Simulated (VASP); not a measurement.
Level of theory: PBE GGA with D3 dispersion (Becke-Johnson damping), VASP's PBE PAW potentials (set 64) (plane waves; VASP 6.6.1).

VASP input:

**INCAR**
```
SYSTEM  =  Ru slab of MoTe2/Ru
PREC  =  Normal; ENCUT  =  350; LREAL  =  Auto
LASPH  =  .TRUE.; SYMPREC  =  1E-4
EDIFF  =  1E-5; NELM  =  100; NELMIN  =  4
ALGO  =  Normal; LMAXMIX  =  4
ISMEAR  =  1; SIGMA  =  0.1
GGA  =  PE; IVDW  =  12
IBRION  =  2; NSW  =  70; ISIF  =  2
EDIFFG  =  -0.03
LWAVE  =  .TRUE.; LCHARG  =  .FALSE.
DIPOL  =  0.5 0.5 0.5
LDIPOL  =  .TRUE.; IDIPOL  =  3
```

### KPOINTS
```
Automatic mesh
0
Gamma
4 4 1
0 0 0
```

**POSCAR**
```
Ru slab of MoTe2/Ru
1
    7.0400000000     0.0000000000     0.0000000000
   -3.5200000000     6.0968190000     0.0000000000
    0.0000000000     0.0000000000    21.4200000000
Ru
28
Direct
  0.2380950000   0.0476190000   0.3501400000
  0.2380950000   0.0476190000   0.5499530000
  0.1904760000   0.2380950000   0.4500470000
  0.1904760000   0.2380950000   0.6498600000
  0.3809520000   0.4761900000   0.3501400000
  0.3809520000   0.4761900000   0.5499530000
  0.3333330000   0.6666670000   0.4500470000
  0.3333330000   0.6666670000   0.6498600000
  0.5238100000   0.9047620000   0.3501400000
  0.5238100000   0.9047620000   0.5499530000
  0.4761900000   0.0952380000   0.4500470000
  0.4761900000   0.0952380000   0.6498600000
  0.6666670000   0.3333330000   0.3501400000
  0.6666670000   0.3333330000   0.5499530000
  0.6190480000   0.5238100000   0.4500470000
  0.6190480000   0.5238100000   0.6498600000
  0.8095240000   0.7619050000   0.3501400000
  0.8095240000   0.7619050000   0.5499530000
  0.7619050000   0.9523810000   0.4500470000
  0.7619050000   0.9523810000   0.6498600000
  0.9523810000   0.1904760000   0.3501400000
  0.9523810000   0.1904760000   0.5499530000
  0.9047620000   0.3809520000   0.4500470000
  0.9047620000   0.3809520000   0.6498600000
  0.0952380000   0.6190480000   0.3501400000
  0.0952380000   0.6190480000   0.5499530000
  0.0476190000   0.8095240000   0.4500470000
  0.0476190000   0.8095240000   0.6498600000
```

POTCAR, in this order: Ru (PBE.64 set). Program: vasp_std.

Output

### OSZICAR
```
       N       E                     dE             d eps       ncg     rms          rms(c)
DAV:   1     0.116623998422E+04    0.11662E+04   -0.80518E+04  1072   0.106E+03
DAV:   2    -0.143371443252E+03   -0.13096E+04   -0.12261E+04  1170   0.263E+02
DAV:   3    -0.255426781004E+03   -0.11206E+03   -0.10593E+03  1688   0.647E+01
DAV:   4    -0.262568955231E+03   -0.71422E+01   -0.68239E+01  1426   0.152E+01
DAV:   5    -0.263015371359E+03   -0.44642E+00   -0.43656E+00  1744   0.338E+00    0.622E+01
DAV:   6    -0.252875720399E+03    0.10140E+02   -0.71245E+01  1464   0.255E+01    0.281E+01
DAV:   7    -0.333181977454E+03   -0.80306E+02   -0.55418E+02  1712   0.823E+01    0.791E+01
DAV:   8    -0.248016691886E+03    0.85165E+02   -0.20733E+02  1632   0.389E+01    0.188E+01
DAV:   9    -0.244389829620E+03    0.36269E+01   -0.49404E+01  1624   0.168E+01    0.374E+00
DAV:  10    -0.244537338675E+03   -0.14751E+00   -0.28048E+00  1544   0.464E+00    0.359E+00
DAV:  11    -0.244533073135E+03    0.42655E-02   -0.13231E-01  1682   0.794E-01    0.290E+00
DAV:  12    -0.244513224833E+03    0.19848E-01   -0.98759E-02  1336   0.822E-01    0.137E+00
DAV:  13    -0.244494401014E+03    0.18824E-01   -0.21686E-02  1584   0.534E-01    0.821E-01
DAV:  14    -0.244486562676E+03    0.78383E-02   -0.41913E-02  1536   0.675E-01    0.124E-01
DAV:  15    -0.244487417145E+03   -0.85447E-03   -0.31242E-03  1544   0.146E-01    0.220E-01
DAV:  16    -0.244487327507E+03    0.89639E-04   -0.33498E-04  1392   0.597E-02    0.154E-01
DAV:  17    -0.244487181980E+03    0.14553E-03   -0.17467E-03  1504   0.137E-01    0.560E-02
DAV:  18    -0.244487354174E+03   -0.17219E-03   -0.17546E-04  1496   0.508E-02    0.218E-02
DAV:  19    -0.244487532249E+03   -0.17807E-03   -0.42016E-05   952   0.161E-02    0.334E-02
DAV:  20    -0.244487658428E+03   -0.12618E-03   -0.10335E-04  1360   0.394E-02    0.176E-02
DAV:  21    -0.244487758663E+03   -0.10024E-03   -0.98996E-06   760   0.121E-02    0.951E-03
DAV:  22    -0.244487864021E+03   -0.10536E-03   -0.89874E-06   808   0.715E-03    0.513E-03
DAV:  23    -0.244487883118E+03   -0.19097E-04   -0.19653E-06   688   0.288E-03    0.231E-03
DAV:  24    -0.244487889701E+03   -0.65831E-05   -0.10111E-06   680   0.192E-03
   1 F= -.25770393E+03 E0= -.25770449E+03  d E =-.257704E+03
       N       E                     dE             d eps       ncg     rms          rms(c)
DAV:   1    -0.244538178906E+03   -0.50296E-01   -0.41501E+01  1072   0.140E+01    0.143E+00
DAV:   2    -0.244587861510E+03   -0.49683E-01   -0.72028E-01  1424   0.225E+00    0.934E-01
DAV:   3    -0.244612540350E+03   -0.24679E-01   -0.20172E-01  1514   0.165E+00    0.139E+00
DAV:   4    -0.244580937856E+03    0.31602E-01   -0.16071E-01  1514   0.148E+00    0.425E-01
DAV:   5    -0.244579748677E+03    0.11892E-02   -0.12826E-02  1464   0.359E-01    0.757E-02
DAV:   6    -0.244579494739E+03    0.25394E-03   -0.10650E-03  1320   0.834E-02    0.420E-02
DAV:   7    -0.244579401775E+03    0.92964E-04   -0.55387E-04  1288   0.505E-02    0.108E-02
DAV:   8    -0.244579406185E+03   -0.44102E-05   -0.28885E-05   864   0.151E-02
   2 F= -.25782668E+03 E0= -.25782387E+03  d E =-.122747E+00
       N       E                     dE             d eps       ncg     rms          rms(c)
DAV:   1    -0.244579256227E+03    0.14555E-03   -0.11657E-03  1168   0.738E-02    0.771E-03
DAV:   2    -0.244579259097E+03   -0.28700E-05   -0.14901E-05   736   0.133E-02    0.628E-03
DAV:   3    -0.244579259845E+03   -0.74790E-06   -0.44056E-06   704   0.101E-02    0.591E-03
DAV:   4    -0.244579262310E+03   -0.24650E-05   -0.32590E-06   672   0.697E-03
   3 F= -.25782669E+03 E0= -.25782385E+03  d E =-.122764E+00
       N       E                     dE             d eps       ncg     rms          rms(c)
DAV:   1    -0.244571852659E+03    0.74072E-02   -0.50383E+00  1072   0.487E+00    0.425E-01
DAV:   2    -0.244587905458E+03   -0.16053E-01   -0.11958E-01  1496   0.123E+00    0.799E-01
DAV:   3    -0.244576363595E+03    0.11542E-01   -0.47101E-02  1522   0.862E-01    0.260E-01
DAV:   4    -0.244575637927E+03    0.72567E-03   -0.39684E-03  1232   0.177E-01    0.793E-02
DAV:   5    -0.244575710243E+03   -0.72316E-04   -0.60538E-04  1560   0.589E-02    0.453E-02
DAV:   6    -0.244575651129E+03    0.59113E-04   -0.13529E-04  1296   0.341E-02    0.148E-02
DAV:   7    -0.244575647645E+03    0.34840E-05   -0.12595E-05   712   0.119E-02
   4 F= -.25785019E+03 E0= -.25784536E+03  d E =-.234938E-01
       N       E                     dE             d eps       ncg     rms          rms(c)
DAV:   1    -0.244551945469E+03    0.23706E-01   -0.72083E+00  1072   0.583E+00    0.515E-01
DAV:   2    -0.244574277993E+03   -0.22333E-01   -0.17131E-01  1472   0.146E+00    0.938E-01
DAV:   3    -0.244558472444E+03    0.15806E-01   -0.68424E-02  1512   0.102E+00    0.318E-01
DAV:   4    -0.244557375132E+03    0.10973E-02   -0.58022E-03  1264   0.216E-01    0.946E-02
DAV:   5    -0.244557473836E+03   -0.98704E-04   -0.82052E-04  1536   0.688E-02    0.554E-02
DAV:   6    -0.244557387071E+03    0.86765E-04   -0.19659E-04  1320   0.406E-02    0.178E-02
DAV:   7    -0.244557381362E+03    0.57098E-05   -0.20736E-05   736   0.144E-02
   5 F= -.25786447E+03 E0= -.25785749E+03  d E =-.377714E-01
       N       E                     dE             d eps       ncg     rms          rms(c)
DAV:   1    -0.244544010829E+03    0.13376E-01   -0.13032E+00  1072   0.248E+00    0.221E-01
DAV:   2    -0.244547916025E+03   -0.39052E-02   -0.29534E-02  1458   0.614E-01    0.391E-01
DAV:   3    -0.244545204951E+03    0.27111E-02   -0.11517E-02  1504   0.430E-01    0.138E-01
DAV:   4    -0.244545024512E+03    0.18044E-03   -0.10883E-03  1280   0.944E-02    0.404E-02
DAV:   5    -0.244545050726E+03   -0.26213E-04   -0.14561E-04  1496   0.292E-02    0.247E-02
DAV:   6    -0.244545031887E+03    0.18839E-04   -0.32119E-05   912   0.172E-02    0.851E-03
DAV:   7    -0.244545030748E+03    0.11386E-05   -0.86199E-06   688   0.796E-03
   6 F= -.25786599E+03 E0= -.25785822E+03  d E =-.392929E-01
```

File OUTCAR:
```
------------------------ aborting loop because EDIFF is reached ----------------------------------------
 Edisp (eV)  -13.32096
  FORCE on cell =-STRESS in cart. coord.  units (eV):
  Direction    XX          YY          ZZ          XY          YZ          ZX
  --------------------------------------------------------------------------------------
  Total      -2.29543    -2.29543    -0.65576     0.00000     0.00000    -0.00000
  in kB      -4.00018    -4.00018    -1.14278     0.00000     0.00000    -0.00000
  external pressure =       -3.05 kB  Pullay stress =        0.00 kB
  volume of cell :      919.38
      direct lattice vectors                 reciprocal lattice vectors
     7.040000000  0.000000000  0.000000000     0.142045455  0.082009979  0.000000000
    -3.520000000  6.096819000  0.000000000     0.000000000  0.164019959  0.000000000
     0.000000000  0.000000000 21.420000000     0.000000000  0.000000000  0.046685341
 POSITION                                       TOTAL-FORCE (eV/Angst)
 -----------------------------------------------------------------------------------
      1.50857      0.29032      7.54657         0.000000     -0.000000     -0.007828
      1.50857      0.29032     11.78300         0.000000     -0.000000     -0.013312
      0.50286      1.45162      9.63700        -0.000000     -0.000000      0.013312
      0.50286      1.45162     13.87343         0.000000      0.000000      0.007828
      1.00571      2.90324      7.54657         0.000000     -0.000000     -0.007828
      1.00571      2.90324     11.78300         0.000000     -0.000000     -0.013312
     -0.00000      4.06455      9.63700         0.000000      0.000000      0.013312
     -0.00000      4.06455     13.87343        -0.000000      0.000000      0.007828
      0.50286      5.51617      7.54657         0.000000     -0.000000     -0.007828
      0.50286      5.51617     11.78300        -0.000000     -0.000000     -0.013312
      3.01714      0.58065      9.63700         0.000000      0.000000      0.013312
      3.01714      0.58065     13.87343        -0.000000      0.000000      0.007828
      3.52000      2.03227      7.54657        -0.000000     -0.000000     -0.007828
      3.52000      2.03227     11.78300         0.000000     -0.000000     -0.013312
      2.51429      3.19357      9.63700        -0.000000      0.000000      0.013312
      2.51429      3.19357     13.87343        -0.000000      0.000000      0.007828
      3.01714      4.64520      7.54657         0.000000      0.000000     -0.007828
      3.01714      4.64520     11.78300         0.000000      0.000000     -0.013312
      2.01143      5.80649      9.63700        -0.000000      0.000000      0.013312
      2.01143      5.80649     13.87343        -0.000000      0.000000      0.007828
      6.03429      1.16130      7.54657         0.000000     -0.000000     -0.007828
      6.03429      1.16130     11.78300        -0.000000     -0.000000     -0.013312
      5.02857      2.32260      9.63700        -0.000000      0.000000      0.013312
      5.02857      2.32260     13.87343        -0.000000      0.000000      0.007828
     -1.50857      3.77422      7.54657         0.000000     -0.000000     -0.007828
     -1.50857      3.77422     11.78300        -0.000000     -0.000000     -0.013312
     -2.51429      4.93552      9.63700        -0.000000      0.000000      0.013312
     -2.51429      4.93552     13.87343         0.000000      0.000000      0.007828
 -----------------------------------------------------------------------------------
    total drift:                               -0.000000      0.000000     -0.000000
  FREE ENERGIE OF THE ION-ELECTRON SYSTEM (eV)
  ---------------------------------------------------
  free  energy   TOTEN  =      -257.8659866061 eV

  energy  without entropy=     -257.8426897067  energy(sigma->0) =     -257.85822097

 reached required accuracy - stopping structural energy minimisation
```
(Selected blocks of OUTCAR.)

**CONTCAR**
```
Ru slab of MoTe2/Ru
   1.00000000000000
     7.0400000000000000    0.0000000000000000    0.0000000000000000
    -3.5200000000000000    6.0968190000000000    0.0000000000000000
     0.0000000000000000    0.0000000000000000   21.4200000000000017
  Ru
    28
Direct
     0.2380950000000013    0.0476189999999974    0.3523143489315807
     0.2380950000000013    0.0476189999999974    0.5500932488376777
     0.1904759999999968    0.2380950000000013    0.4499067511623222
     0.1904759999999968    0.2380950000000013    0.6476856510684195
     0.3809520000000006    0.4761900000000026    0.3523143489315807
     0.3809520000000006    0.4761900000000026    0.5500932488376777
     0.3333330000000032    0.6666669999999968    0.4499067511623222
     0.3333330000000032    0.6666669999999968    0.6476856510684195
     0.5238099999999974    0.9047619999999981    0.3523143489315807
     0.5238099999999974    0.9047619999999981    0.5500932488376777
     0.4761900000000026    0.0952380000000019    0.4499067511623222
     0.4761900000000026    0.0952380000000019    0.6476856510684195
     0.6666669999999968    0.3333330000000032    0.3523143489315807
     0.6666669999999968    0.3333330000000032    0.5500932488376777
     0.6190479999999994    0.5238099999999974    0.4499067511623222
     0.6190479999999994    0.5238099999999974    0.6476856510684195
     0.8095240000000032    0.7619049999999987    0.3523143489315807
     0.8095240000000032    0.7619049999999987    0.5500932488376777
     0.7619049999999987    0.9523810000000026    0.4499067511623222
     0.7619049999999987    0.9523810000000026    0.6476856510684195
     0.9523810000000026    0.1904759999999968    0.3523143489315807
     0.9523810000000026    0.1904759999999968    0.5500932488376777
     0.9047619999999981    0.3809520000000006    0.4499067511623222
     0.9047619999999981    0.3809520000000006    0.6476856510684195
     0.0952380000000019    0.6190479999999994    0.3523143489315807
     0.0952380000000019    0.6190479999999994    0.5500932488376777
     0.0476189999999974    0.8095240000000032    0.4499067511623222
     0.0476189999999974    0.8095240000000032    0.6476856510684195
```

OUTCAR:
```
 val. band max:        2.2884023069   @ k =   0.2500   0.0000   0.0000

 cond. band min:       2.3290555789   @ k =   0.0000   0.0000   0.0000


 Fermi energy:         2.3043598046

 k-point     1 :       0.0000    0.0000    0.0000
  band No.  band energies     occupation
      1      -5.4529      2.00000
      2      -4.2867      2.00000
      3      -3.8859      2.00000
      4      -3.5822      2.00000
      5      -3.3849      2.00000
      6      -3.3849      2.00000
      7      -3.3849      2.00000
      8      -3.3849      2.00000
      9      -3.3849      2.00000
     10      -3.3849      2.00000
     11      -3.3246      2.00000
     12      -3.3246      2.00000
     13      -3.3246      2.00000
     14      -3.3246      2.00000
     15      -3.3246      2.00000
     16      -3.3246      2.00000
     17      -3.0273      2.00000
     18      -3.0273      2.00000
     19      -3.0273      2.00000
     20      -3.0273      2.00000
     21      -3.0273      2.00000
     22      -3.0273      2.00000
     23      -2.4873      2.00000
     24      -2.4873      2.00000
     25      -2.4873      2.00000
     26      -2.4872      2.00000
     27      -2.4872      2.00000
     28      -2.4872      2.00000
     29      -2.1054      2.00000
     30      -2.1054      2.00000
     31      -2.1054      2.00000
     32      -2.1054      2.00000
     33      -2.1054      2.00000
     34      -2.1054      2.00000
     35      -2.0297      2.00000
     36      -2.0297      2.00000
     37      -2.0297      2.00000
     38      -2.0297      2.00000
     39      -2.0297      2.00000
     40      -2.0297      2.00000
     41      -1.3683      2.00000
     42      -1.3683      2.00000
     43      -1.3683      2.00000
     44      -1.3683      2.00000
     45      -1.3682      2.00000
     46      -1.3682      2.00000
     47      -0.9679      2.00000
     48      -0.9679      2.00000
     49      -0.9679      2.00000
     50      -0.9679      2.00000
     51      -0.9678      2.00000
...
```

The cell is a four-layer slab with vacuum, built from Ru (hcp). Its in-plane lattice is strained to match MoTe2 and held fixed, so the energy, stress and layer spacings are not those of a Ru slab at its own lattice constant. The slab is a metal: the apparent gap between the printed band edges comes from the coarse 4 × 4 × 1 k-mesh.
